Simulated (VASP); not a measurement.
# 1T-PtTe2 monolayer and its bilayer, part 5 of 9

What are the lattice, gap and band positions of 1T-PtTe2 monolayer, and what does a second sheet change?

VASP 6.6.1, plane waves and PAW; the level of theory is named at each step.

So far, least gap on mesh and path (eV): step 4 (vacuum level and density of states) 0.778.

## 7. With spin-orbit coupling

This step: r2SCAN with rVV10, spin-orbit coupling; plane waves and PAW (Pt, Te) (VASP 6.6.1).

For heavy elements spin-orbit coupling shifts the highest filled levels.

INCAR

```
SYSTEM = Te2Pt
PREC = Normal
ENCUT = 350
EDIFF = 1E-06
NELM = 120
ISMEAR = 0
SIGMA = 0.03
LREAL = .FALSE.
ALGO = Normal
METAGGA = R2SCAN
LUSE_VDW = .TRUE.
IVDW_NL = 2
BPARAM = 11.95
CPARAM = 0.0093
LASPH = .TRUE.
LNONCOLLINEAR = .TRUE.
MAGMOM = 0 0 0 0 0 0 0 0 0
NBANDS = 34
GGA_COMPAT = .FALSE.
LSORBIT = .TRUE.
LMAXMIX = 4
LWAVE = .FALSE.
LCHARG = .FALSE.
KPAR = 4
IDIPOL = 3
LDIPOL = .TRUE.
DIPOL = 0.5 0.5 0.5
```

POSCAR

```
Te2Pt
1.0
    3.9584153291      0.0000000000      0.0000000000
   -1.9792076646      3.4280882337      0.0000000000
    0.0000000000      0.0000000000     22.0000000000
Pt Te
1 2
Direct
    0.0000000000      0.0000000000      0.5000000000
    0.3333333333      0.6666666667      0.4360182369
    0.6666666667      0.3333333333      0.5639817631
```

KPOINTS

```
Automatic mesh
0
Gamma
9 9 1
0 0 0
```

KPOINTS_OPT

```
Line mode
14
Line-mode
Reciprocal
  0.00000000   0.00000000   0.00000000 GAMMA
  0.50000000   0.00000000   0.00000000 M

  0.50000000   0.00000000   0.00000000 M
  0.33333333   0.33333333   0.00000000 K

  0.33333333   0.33333333   0.00000000 K
  0.00000000   0.00000000   0.00000000 GAMMA
```

Potentials, in the order of the species: Pt and Te (PBE family, release 64).

Command:

```console
> mpirun -np 4 vasp_ncl
```

Log:

```text
[... set-up lines as in an earlier step ...]
 entering main loop
       N       E                     dE             d eps       ncg     rms          rms(c)
Total rVV10 correction in eV:      0.7623302    30.9244809
Total rVV10 correction in eV:      0.7623302    30.9244809
Total rVV10 correction in eV:      0.7623302    30.9244809
Total rVV10 correction in eV:      0.7623302    30.9244809
DAV:   1     0.488959815846E+02    0.48896E+02   -0.56618E+03   824   0.688E+02
DAV:   2    -0.915924022781E+02   -0.14049E+03   -0.13073E+03  1188   0.152E+02
DAV:   3    -0.108270544438E+03   -0.16678E+02   -0.16375E+02  1044   0.594E+01
DAV:   4    -0.108636739627E+03   -0.36620E+00   -0.36540E+00  1092   0.990E+00
DAV:   5    -0.108643451227E+03   -0.67116E-02   -0.67106E-02  1100   0.149E+00    0.134E+01
Total rVV10 correction in eV:      0.7569519    30.9276313
Total rVV10 correction in eV:      0.7569519    30.9276313
Total rVV10 correction in eV:      0.7569519    30.9276313
Total rVV10 correction in eV:      0.7569519    30.9276313
DAV:   6    -0.103447181412E+03    0.51963E+01   -0.49035E+00   918   0.208E+01    0.945E+00
Total rVV10 correction in eV:      0.7582451    30.9268783
Total rVV10 correction in eV:      0.7582451    30.9268783
Total rVV10 correction in eV:      0.7582451    30.9268783
Total rVV10 correction in eV:      0.7582451    30.9268783
DAV:   7    -0.103279480691E+03    0.16770E+00   -0.86690E-01   916   0.984E+00    0.484E+00
Total rVV10 correction in eV:      0.7595337    30.9264105
Total rVV10 correction in eV:      0.7595337    30.9264105
Total rVV10 correction in eV:      0.7595337    30.9264105
Total rVV10 correction in eV:      0.7595337    30.9264105
DAV:   8    -0.103313960152E+03   -0.34479E-01   -0.14497E-01   946   0.224E+00    0.187E+00
Total rVV10 correction in eV:      0.7604220    30.9259431
Total rVV10 correction in eV:      0.7604220    30.9259431
Total rVV10 correction in eV:      0.7604220    30.9259431
Total rVV10 correction in eV:      0.7604220    30.9259431
DAV:   9    -0.103281864539E+03    0.32096E-01   -0.83149E-02   902   0.289E+00    0.580E-01
Total rVV10 correction in eV:      0.7612339    30.9256913
Total rVV10 correction in eV:      0.7612339    30.9256913
Total rVV10 correction in eV:      0.7612339    30.9256913
Total rVV10 correction in eV:      0.7612339    30.9256913
DAV:  10    -0.103284534188E+03   -0.26696E-02   -0.17749E-02   882   0.844E-01    0.399E-01
Total rVV10 correction in eV:      0.7617449    30.9256253
Total rVV10 correction in eV:      0.7617449    30.9256253
Total rVV10 correction in eV:      0.7617449    30.9256253
Total rVV10 correction in eV:      0.7617449    30.9256253
DAV:  11    -0.103284992893E+03   -0.45871E-03   -0.42711E-04  1038   0.140E-01    0.305E-01
Total rVV10 correction in eV:      0.7623005    30.9255207
Total rVV10 correction in eV:      0.7623005    30.9255207
Total rVV10 correction in eV:      0.7623005    30.9255207
Total rVV10 correction in eV:      0.7623005    30.9255207
DAV:  12    -0.103285189433E+03   -0.19654E-03   -0.17531E-04   908   0.994E-02    0.159E-01
Total rVV10 correction in eV:      0.7625576    30.9254203
Total rVV10 correction in eV:      0.7625576    30.9254203
Total rVV10 correction in eV:      0.7625576    30.9254203
Total rVV10 correction in eV:      0.7625576    30.9254203
DAV:  13    -0.103285254769E+03   -0.65336E-04   -0.16785E-04   890   0.106E-01    0.654E-02
Total rVV10 correction in eV:      0.7628670    30.9252736
Total rVV10 correction in eV:      0.7628670    30.9252736
Total rVV10 correction in eV:      0.7628670    30.9252736
Total rVV10 correction in eV:      0.7628670    30.9252736
DAV:  14    -0.103285393496E+03   -0.13873E-03   -0.48131E-05   864   0.469E-02    0.860E-03
Total rVV10 correction in eV:      0.7630727    30.9251359
Total rVV10 correction in eV:      0.7630727    30.9251359
Total rVV10 correction in eV:      0.7630727    30.9251359
Total rVV10 correction in eV:      0.7630727    30.9251359
DAV:  15    -0.103285529660E+03   -0.13616E-03   -0.38678E-05   874   0.571E-02    0.972E-03
Total rVV10 correction in eV:      0.7633164    30.9249381
Total rVV10 correction in eV:      0.7633164    30.9249381
Total rVV10 correction in eV:      0.7633164    30.9249381
Total rVV10 correction in eV:      0.7633164    30.9249381
DAV:  16    -0.103285752443E+03   -0.22278E-03   -0.12405E-04   900   0.115E-01    0.782E-03
Total rVV10 correction in eV:      0.7634163    30.9248173
Total rVV10 correction in eV:      0.7634163    30.9248173
Total rVV10 correction in eV:      0.7634163    30.9248173
Total rVV10 correction in eV:      0.7634163    30.9248173
DAV:  17    -0.103285887636E+03   -0.13519E-03   -0.30172E-04   938   0.192E-01    0.354E-03
Total rVV10 correction in eV:      0.7634934    30.9246857
Total rVV10 correction in eV:      0.7634934    30.9246857
Total rVV10 correction in eV:      0.7634934    30.9246857
Total rVV10 correction in eV:      0.7634934    30.9246857
DAV:  18    -0.103286073392E+03   -0.18576E-03   -0.25964E-04   932   0.170E-01    0.292E-03
Total rVV10 correction in eV:      0.7635247    30.9245984
Total rVV10 correction in eV:      0.7635247    30.9245984
Total rVV10 correction in eV:      0.7635247    30.9245984
Total rVV10 correction in eV:      0.7635247    30.9245984
DAV:  19    -0.103286148552E+03   -0.75160E-04   -0.12660E-04   948   0.125E-01    0.265E-03
Total rVV10 correction in eV:      0.7635197    30.9245651
Total rVV10 correction in eV:      0.7635197    30.9245651
Total rVV10 correction in eV:      0.7635197    30.9245651
Total rVV10 correction in eV:      0.7635197    30.9245651
DAV:  20    -0.103286193622E+03   -0.45069E-04   -0.31215E-04   938   0.183E-01    0.204E-03
Total rVV10 correction in eV:      0.7635110    30.9245277
Total rVV10 correction in eV:      0.7635110    30.9245277
Total rVV10 correction in eV:      0.7635110    30.9245277
Total rVV10 correction in eV:      0.7635110    30.9245277
DAV:  21    -0.103286182616E+03    0.11006E-04   -0.17670E-04   904   0.113E-01    0.102E-03
Total rVV10 correction in eV:      0.7635075    30.9245155
Total rVV10 correction in eV:      0.7635075    30.9245155
Total rVV10 correction in eV:      0.7635075    30.9245155
Total rVV10 correction in eV:      0.7635075    30.9245155
DAV:  22    -0.103286192877E+03   -0.10261E-04   -0.14561E-04   848   0.118E-01    0.886E-04
Total rVV10 correction in eV:      0.7635032    30.9245056
Total rVV10 correction in eV:      0.7635032    30.9245056
Total rVV10 correction in eV:      0.7635032    30.9245056
Total rVV10 correction in eV:      0.7635032    30.9245056
DAV:  23    -0.103286219544E+03   -0.26667E-04   -0.24031E-04   822   0.157E-01    0.115E-03
[...]
Total rVV10 correction in eV:      0.7634941    30.9244847
DAV:  31    -0.103286230949E+03    0.88821E-05   -0.37738E-05   820   0.662E-02    0.251E-04
Total rVV10 correction in eV:      0.7634940    30.9244842
Total rVV10 correction in eV:      0.7634940    30.9244842
Total rVV10 correction in eV:      0.7634940    30.9244842
Total rVV10 correction in eV:      0.7634940    30.9244842
DAV:  32    -0.103286227062E+03    0.38873E-05   -0.94186E-05   820   0.106E-01    0.415E-04
Total rVV10 correction in eV:      0.7634934    30.9244836
Total rVV10 correction in eV:      0.7634934    30.9244836
Total rVV10 correction in eV:      0.7634934    30.9244836
Total rVV10 correction in eV:      0.7634934    30.9244836
DAV:  33    -0.103286214823E+03    0.12239E-04   -0.13030E-04   816   0.111E-01    0.571E-04
Total rVV10 correction in eV:      0.7634932    30.9244832
Total rVV10 correction in eV:      0.7634932    30.9244832
Total rVV10 correction in eV:      0.7634932    30.9244832
Total rVV10 correction in eV:      0.7634932    30.9244832
DAV:  34    -0.103286229563E+03   -0.14740E-04   -0.84366E-05   816   0.107E-01    0.726E-04
Total rVV10 correction in eV:      0.7634927    30.9244832
Total rVV10 correction in eV:      0.7634927    30.9244832
Total rVV10 correction in eV:      0.7634927    30.9244832
Total rVV10 correction in eV:      0.7634927    30.9244832
DAV:  35    -0.103286236481E+03   -0.69180E-05   -0.18958E-04   820   0.129E-01    0.161E-03
Total rVV10 correction in eV:      0.7634926    30.9244836
Total rVV10 correction in eV:      0.7634926    30.9244836
Total rVV10 correction in eV:      0.7634926    30.9244836
Total rVV10 correction in eV:      0.7634926    30.9244836
DAV:  36    -0.103286252343E+03   -0.15862E-04   -0.15931E-04   818   0.156E-01    0.217E-03
Total rVV10 correction in eV:      0.7634930    30.9244905
Total rVV10 correction in eV:      0.7634930    30.9244905
Total rVV10 correction in eV:      0.7634930    30.9244905
Total rVV10 correction in eV:      0.7634930    30.9244905
DAV:  37    -0.103286298167E+03   -0.45824E-04   -0.37154E-04   816   0.179E-01    0.368E-03
Total rVV10 correction in eV:      0.7634927    30.9244944
Total rVV10 correction in eV:      0.7634927    30.9244944
Total rVV10 correction in eV:      0.7634927    30.9244944
Total rVV10 correction in eV:      0.7634927    30.9244944
DAV:  38    -0.103286376501E+03   -0.78334E-04   -0.44700E-04   816   0.215E-01    0.545E-03
Total rVV10 correction in eV:      0.7634934    30.9245080
Total rVV10 correction in eV:      0.7634934    30.9245080
Total rVV10 correction in eV:      0.7634934    30.9245080
Total rVV10 correction in eV:      0.7634934    30.9245080
DAV:  39    -0.103286461004E+03   -0.84502E-04   -0.45448E-04   820   0.191E-01    0.739E-03
Total rVV10 correction in eV:      0.7634933    30.9245138
Total rVV10 correction in eV:      0.7634933    30.9245138
Total rVV10 correction in eV:      0.7634933    30.9245138
Total rVV10 correction in eV:      0.7634933    30.9245138
DAV:  40    -0.103286607456E+03   -0.14645E-03   -0.34541E-04   818   0.195E-01    0.887E-03
Total rVV10 correction in eV:      0.7634943    30.9245242
Total rVV10 correction in eV:      0.7634943    30.9245242
Total rVV10 correction in eV:      0.7634943    30.9245242
Total rVV10 correction in eV:      0.7634943    30.9245242
DAV:  41    -0.103286666182E+03   -0.58726E-04   -0.22201E-04   824   0.137E-01    0.103E-02
Total rVV10 correction in eV:      0.7634943    30.9245269
Total rVV10 correction in eV:      0.7634943    30.9245269
Total rVV10 correction in eV:      0.7634943    30.9245269
Total rVV10 correction in eV:      0.7634943    30.9245269
DAV:  42    -0.103286754941E+03   -0.88759E-04   -0.11291E-04   822   0.115E-01    0.110E-02
Total rVV10 correction in eV:      0.7634946    30.9245318
Total rVV10 correction in eV:      0.7634946    30.9245318
Total rVV10 correction in eV:      0.7634946    30.9245318
Total rVV10 correction in eV:      0.7634946    30.9245318
DAV:  43    -0.103286762908E+03   -0.79670E-05   -0.62115E-05   828   0.776E-02    0.115E-02
Total rVV10 correction in eV:      0.7634946    30.9245331
Total rVV10 correction in eV:      0.7634946    30.9245331
Total rVV10 correction in eV:      0.7634946    30.9245331
Total rVV10 correction in eV:      0.7634946    30.9245331
DAV:  44    -0.103286794661E+03   -0.31752E-04   -0.29449E-05   820   0.601E-02    0.118E-02
Total rVV10 correction in eV:      0.7634947    30.9245358
Total rVV10 correction in eV:      0.7634947    30.9245358
Total rVV10 correction in eV:      0.7634947    30.9245358
Total rVV10 correction in eV:      0.7634947    30.9245358
DAV:  45    -0.103286797885E+03   -0.32246E-05   -0.18969E-05   816   0.439E-02    0.121E-02
Total rVV10 correction in eV:      0.7634948    30.9245374
Total rVV10 correction in eV:      0.7634948    30.9245374
Total rVV10 correction in eV:      0.7634948    30.9245374
Total rVV10 correction in eV:      0.7634948    30.9245374
DAV:  46    -0.103286809358E+03   -0.11473E-04   -0.10525E-05   816   0.359E-02    0.122E-02
Total rVV10 correction in eV:      0.7634948    30.9245395
Total rVV10 correction in eV:      0.7634948    30.9245395
Total rVV10 correction in eV:      0.7634948    30.9245395
Total rVV10 correction in eV:      0.7634948    30.9245395
DAV:  47    -0.103286803460E+03    0.58985E-05   -0.71986E-06   816   0.279E-02    0.123E-02
Total rVV10 correction in eV:      0.7634947    30.9245402
Total rVV10 correction in eV:      0.7634947    30.9245402
Total rVV10 correction in eV:      0.7634947    30.9245402
Total rVV10 correction in eV:      0.7634947    30.9245402
DAV:  48    -0.103286807152E+03   -0.36928E-05   -0.74422E-06   800   0.249E-02    0.124E-02
Total rVV10 correction in eV:      0.7634944    30.9245423
Total rVV10 correction in eV:      0.7634944    30.9245423
Total rVV10 correction in eV:      0.7634944    30.9245423
Total rVV10 correction in eV:      0.7634944    30.9245423
DAV:  49    -0.103286816331E+03   -0.91787E-05   -0.12665E-05   820   0.314E-02    0.126E-02
Total rVV10 correction in eV:      0.7634944    30.9245422
Total rVV10 correction in eV:      0.7634944    30.9245422
Total rVV10 correction in eV:      0.7634944    30.9245422
Total rVV10 correction in eV:      0.7634944    30.9245422
DAV:  50    -0.103286816151E+03    0.17991E-06   -0.39525E-06   736   0.206E-02
Total rVV10 correction in eV:      0.7634976    30.9244828
Total rVV10 correction in eV:      0.7634976    30.9244828
Total rVV10 correction in eV:      0.7634976    30.9244828
Total rVV10 correction in eV:      0.7634976    30.9244828
Total rVV10 correction in eV:      0.7634946    30.9245423
Total rVV10 correction in eV:      0.7634946    30.9245423
Total rVV10 correction in eV:      0.7634946    30.9245423
Total rVV10 correction in eV:      0.7634946    30.9245423
   1 F= -.10328682E+03 E0= -.10328682E+03  d E =-.968164E-19  mag=     0.0000     0.0000     0.0000
 Start KPOINTS_OPT (optional k-point list driver)
k-point batch [1-12\42]
       N       E                     dE             ncg
DAV:   1     0.102955102878E+03   -0.20767E+04      832
DAV:   2    -0.152170025603E+04   -0.16247E+04     1128
DAV:   3    -0.174137823703E+04   -0.21968E+03     1098
DAV:   4    -0.174644961757E+04   -0.50714E+01     1052
DAV:   5    -0.174655791591E+04   -0.10830E+00     1106
DAV:   6    -0.174656150701E+04   -0.35911E-02     1102
DAV:   7    -0.174656168428E+04   -0.17727E-03     1116
DAV:   8    -0.174656169440E+04   -0.10119E-04     1030
DAV:   9    -0.174656169502E+04   -0.61920E-06      786
[...]
k-point batch [37-42\42]
       N       E                     dE             ncg
DAV:   1     0.256917865958E+04   -0.24668E+03      408
DAV:   2     0.176102984200E+04   -0.80815E+03      564
DAV:   3     0.164760576791E+04   -0.11342E+03      534
DAV:   4     0.164467917144E+04   -0.29266E+01      542
DAV:   5     0.164460947084E+04   -0.69701E-01      580
DAV:   6     0.164460721203E+04   -0.22588E-02      554
DAV:   7     0.164460708819E+04   -0.12383E-03      604
DAV:   8     0.164460708091E+04   -0.72794E-05      542
DAV:   9     0.164460708044E+04   -0.46958E-06      468
```

Wall time 6.8 min (4 MPI ranks of AMD EPYC 9R45, shared host); peak memory 2.8 GiB.

Parts of OUTCAR (step 7):

```text
   k-points           NKPTS =     12   k-points in BZ     NKDIM =     12   number of bands    NBANDS=     34

   NELECT =      22.0000    total number of electrons

 E-fermi :  -1.1257

 k-point     1 :       0.0000    0.0000    0.0000
  band No.  band energies     occupation
    ...
     18      -2.8476      1.00000
     19      -1.8439      1.00000
     20      -1.8439      1.00000
     21      -1.3040      1.00000
     22      -1.3039      1.00000
     23       0.7023      0.00000
     24       0.7023      0.00000
     25       0.9568      0.00000
     26       0.9569      0.00000
     27       2.6392      0.00000
    ...

  Total        0.1490780      0.1490780      0.0108797     -0.0000000      0.0000000      0.0000000
  in kB        0.8000703      0.8000703      0.0583892     -0.0000000      0.0000000      0.0000000
  external PRESSURE =       0.5528433 kB  Pullay stress =       0.0000000 kB

 POSITION                                       TOTAL-FORCE (eV/Angst)
 -----------------------------------------------------------------------------------
      0.00000      0.00000     11.00000         0.000000      0.000000      0.000000
     -0.00000      2.28539      9.59240        -0.000000     -0.000000     -0.037233
      1.97921      1.14270     12.40760         0.000000      0.000000      0.037233
 -----------------------------------------------------------------------------------
    total drift:                                0.000000      0.000000      0.000000

  FREE ENERGIE OF THE ION-ELECTRON SYSTEM (eV)
  ---------------------------------------------------
  free  energy   TOTEN  =      -103.2868161512 eV

  energy  without entropy=     -103.2868161512  energy(sigma->0) =     -103.28681615

 vacuum level on the upper side and lower side of the slab         3.146         3.146

 Spin-Orbit-Coupling matrix elements
 Ion:    1  E_soc:     -0.6572730
 Ion:    2  E_soc:     -0.1760092
 Ion:    3  E_soc:     -0.1760092

[... 8 parts as in an earlier step ...]

[... 8 further parts left out ...]
```

This step gave:

```
electronic cycles                 : 50
free energy (TOTEN)               : -103.2868 eV
Fermi energy                      : -1.126 eV
least gap on mesh and path        : 0.3847 eV
least direct gap on mesh and path : 1.098 eV
dipole moment                     : 0, 0, 0 e·Å
```

On-site spin-orbit energy by atom:

| atom | on-site spin-orbit energy (eV) |
| --- | --- |
| Pt1 | -0.657 |
| Te2 | -0.176 |
| Te3 | -0.176 |

The electronic bands at the labelled points (eV, zero at the valence-band top; v1 is the highest filled band, c1 the lowest empty one):

| point | v4 | v3 | v2 | v1 | c1 | c2 | c3 | c4 |
| --- | --- | --- | --- | --- | --- | --- | --- | --- |
| Γ | -0.54 | -0.54 | 0.00 | 0.00 | 2.01 | 2.01 | 2.26 | 2.26 |
| 0.46 of the way | -1.21 | -1.21 | -0.68 | -0.68 | 0.48 | 0.48 | 1.73 | 1.73 |
| M | -2.83 | -2.82 | -2.06 | -2.06 | 1.38 | 1.39 | 1.81 | 1.81 |
| 0.46 of the way | -2.29 | -2.29 | -2.00 | -2.00 | 0.93 | 0.93 | 1.26 | 1.27 |
| K | -2.21 | -2.21 | -2.14 | -2.14 | 0.68 | 0.69 | 0.76 | 0.76 |
| 0.46 of the way | -1.95 | -1.95 | -0.88 | -0.88 | 0.58 | 0.58 | 1.19 | 1.19 |
| Γ | -0.54 | -0.54 | 0.00 | 0.00 | 2.01 | 2.01 | 2.26 | 2.26 |

On this path the gap is indirect, 0.38 eV, with the valence top at Γ and the conduction bottom between K and Γ. The least direct gap is 1.10 eV.

(Part 5 of 9 ends here.)

[Lines on the potential files, build, host, timing and source positions are cut from VASP's logs without a mark.]

[Logs are printed without paths, hosts, clocks, repeated set-up lines and the standing remarks that a program may print on its own settings, such as how far it seeks lower states.]

[Hosts, paths, dates, database ids (printed as entryN), source tags and the programs' standing remarks are cut or masked in the printed files.]

[Runs that stopped without an error message from VASP are left out.]

[In band tables of VASP the shares of atoms and orbitals are scaled to a sum of 1 inside the atoms' spheres.]
